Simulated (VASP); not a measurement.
Method: LDA (Ceperley-Alder, Perdew-Zunger), VASP's LDA PAW potentials (set 64) (plane waves; VASP).

VASP ran on this input.

File POSCAR:
```
ZnS
1.0
  1.7313444272  -2.9987763280   0.0000000000
  1.7313444272   2.9987763280   0.0000000000
  0.0000000000   0.0000000000   5.7831695976
Zn S
2 2
direct
  0.6666670000   0.3333330000   0.5031777699
  0.3333330000   0.6666670000   0.0031777699
  0.6666670000   0.3333330000   0.8718222301
  0.3333330000   0.6666670000   0.3718222301
```

**INCAR**
```
SYSTEM = ZnS
PREC = Accurate
ENCUT = 500
EDIFF = 1E-6
NELM = 100
ALGO = Normal
LREAL = .FALSE.
LASPH = .TRUE.
ISMEAR = 0
SIGMA = 0.05
LMAXMIX = 4
LWAVE = .FALSE.
LCHARG = .FALSE.
IBRION = 2
ISIF = 3
NSW = 40
EDIFFG = -0.02
PSTRESS = 300
```

KPOINTS:
```
Automatic mesh
0
Gamma
7 7 4
0 0 0
```

POTCAR, in this order: Zn S (LDA.64 set). Program: vasp_std.

Output

OSZICAR:
```
       N       E                     dE             d eps       ncg     rms          rms(c)
DAV:   1     0.243131264535E+03    0.24313E+03   -0.17823E+04  1056   0.212E+03
DAV:   2     0.557759552713E+01   -0.23755E+03   -0.23157E+03  1098   0.398E+02
DAV:   3    -0.159067524313E+02   -0.21484E+02   -0.21398E+02  1260   0.126E+02
DAV:   4    -0.163870101733E+02   -0.48026E+00   -0.47984E+00  1242   0.189E+01
DAV:   5    -0.163960940741E+02   -0.90839E-02   -0.90830E-02  1300   0.259E+00    0.172E+01
DAV:   6    -0.153297854048E+02    0.10663E+01   -0.26543E+00  1328   0.558E+01    0.123E+01
DAV:   7    -0.153412532722E+02   -0.11468E-01   -0.31677E+00  1068   0.119E+01    0.418E+00
DAV:   8    -0.152948987477E+02    0.46355E-01   -0.10953E-01  1274   0.247E+00    0.149E+00
DAV:   9    -0.152825436356E+02    0.12355E-01   -0.64118E-02  1164   0.214E+00    0.356E-01
DAV:  10    -0.152826036853E+02   -0.60050E-04   -0.17237E-03  1402   0.556E-01    0.318E-01
DAV:  11    -0.152826584156E+02   -0.54730E-04   -0.11226E-04  1476   0.204E-01    0.122E-01
DAV:  12    -0.152826157262E+02    0.42689E-04   -0.15697E-04  1378   0.350E-01    0.106E-01
DAV:  13    -0.152826197884E+02   -0.40622E-05   -0.60554E-05  1598   0.640E-02    0.365E-02
DAV:  14    -0.152826192185E+02    0.56992E-06   -0.28786E-06   934   0.253E-02
   1 F= -.40382747E+01 E0= -.40382747E+01  d E =-.403827E+01
```

File OUTCAR:
```
------------------------ aborting loop because EDIFF is reached ----------------------------------------
  FORCE on cell =-STRESS in cart. coord.  units (eV):
  Direction    XX          YY          ZZ          XY          YZ          ZX
  --------------------------------------------------------------------------------------
  Total       11.2051626     11.2051612     11.2431397      0.0000000      0.0000000      0.0000000
  in kB      298.9546233    298.9545864    299.9678554      0.0000000      0.0000000      0.0000000
  external PRESSURE =      -0.7076449 kB  Pullay stress =     300.0000000 kB
  volume of cell :       60.05
      direct lattice vectors                 reciprocal lattice vectors
     1.731344427 -2.998776328  0.000000000     0.288792913 -0.166734676  0.000000000
     1.731344427  2.998776328  0.000000000     0.288792913  0.166734676  0.000000000
     0.000000000  0.000000000  5.783169598     0.000000000  0.000000000  0.172915558
  FREE ENERGIE OF THE ION-ELECTRON SYSTEM (eV)
  ---------------------------------------------------
  free  energy   TOTEN  =       -15.2826192185 eV

  energy  without entropy=      -15.2826192185  energy(sigma->0) =      -15.28261922
  enthalpy is  TOTEN    =        -4.0382746914 eV   P V=       11.2443445271

 reached required accuracy - stopping structural energy minimisation
```
(Selected blocks of OUTCAR.)

### OUTCAR
```
 val. band max:        5.0271561954   @ k =   0.0000   0.0000   0.0000

 cond. band min:       8.0614772488   @ k =   0.4286   0.0000   0.2500


 Fermi energy:         5.2995143176

 k-point     1 :       0.0000    0.0000    0.0000
  band No.  band energies     occupation
      1     -10.4751      2.00000
      2      -8.9660      2.00000
      3      -3.0947      2.00000
      4      -3.0079      2.00000
      5      -3.0079      2.00000
      6      -2.8733      2.00000
      7      -2.8733      2.00000
      8      -2.7142      2.00000
      9      -2.2939      2.00000
     10      -2.2939      2.00000
     11      -2.1504      2.00000
     12      -2.1504      2.00000
     13      -1.8661      2.00000
     14       3.6752      2.00000
     15       3.6752      2.00000
     16       4.7577      2.00000
     17       5.0271      2.00000
     18       5.0272      2.00000
     19       8.2136      0.00000
     20       8.5435      0.00000
     21      10.9048      0.00000
     22      10.9229      0.00000

 k-point     2 :       0.1429    0.0000    0.0000
  band No.  band energies     occupation
      1     -10.2613      2.00000
      2      -8.8378      2.00000
      3      -3.0641      2.00000
      4      -3.0425      2.00000
      5      -2.9689      2.00000
      6      -2.8694      2.00000
      7      -2.8103      2.00000
      8      -2.6150      2.00000
      9      -2.3333      2.00000
     10      -2.2934      2.00000
     11      -2.1374      2.00000
     12      -2.0086      2.00000
     13      -1.8375      2.00000
     14       2.3478      2.00000
     15       3.2013      2.00000
     16       3.7973      2.00000
     17       4.4864      2.00000
     18       4.7668      2.00000
     19       9.0097      0.00000
     20       9.3382      0.00000
     21      10.5805      0.00000
     22      11.4009      0.00000

 k-point     3 :       0.2857   -0.0000    0.0000
  band No.  band energies     occupation
      1      -9.6940      2.00000
...
```

The compound is ZnS in the wurtzite structure, the high-temperature form. It was relaxed first under an external pressure of 30 GPa. Real ZnS takes the rock-salt structure at this pressure, so the compressed wurtzite cell is a hypothetical, metastable one.
